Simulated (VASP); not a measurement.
A run of VASP 6.6.1 is set up as follows.

The input INCAR:

```
PREC = Accurate
ENCUT = 520
EDIFF = 1E-7
ISMEAR = -1
SIGMA = 0.05
LREAL = False
LASPH = True
NELM = 100
ALGO = Normal
ISIF = 2
LWAVE = False
LCHARG = True
GGA = PE
LELF = True
LVHAR = True
NBANDS = 16
```

The input KPOINTS:

```
regular mesh
0
Gamma
  6 6 6
```

Contents of POSCAR:

```
RbPd
1.0
    0.0000000000      3.6347500000      3.6347500000
    3.6347500000      0.0000000000      3.6347500000
    3.6347500000      3.6347500000      0.0000000000
Rb Pd
1 1
Direct
   -0.0053300000     -0.0001560000     -0.0091840000
    0.7468310000      0.7481500000      0.7524360000
```

Potentials or basis: VASP PAW PBE potentials, release 64 (Rb_sv, Pd).

The run is started by

```bash
$ cat potpaw_PBE.64/Rb_sv/POTCAR potpaw_PBE.64/Pd/POTCAR > POTCAR
$ mpirun -np 1 vasp_std > vasp.out
```

Q: Estimate the largest force.

A: 0.041 eV/Å.

Q: Estimate the pressure.

A: 0.1 GPa.

Stress tensor (GPa, compression positive):
```
0.09 0.01 0.14
0.01 0.09 0.10
0.14 0.10 0.10
```

Time and hardware: the PBE single point behind this (2 atoms in its input) took 3.2 min (wall time) on one MPI rank of AMD EPYC 7R43 (Zen 3). The host was shared, so the time is rough.
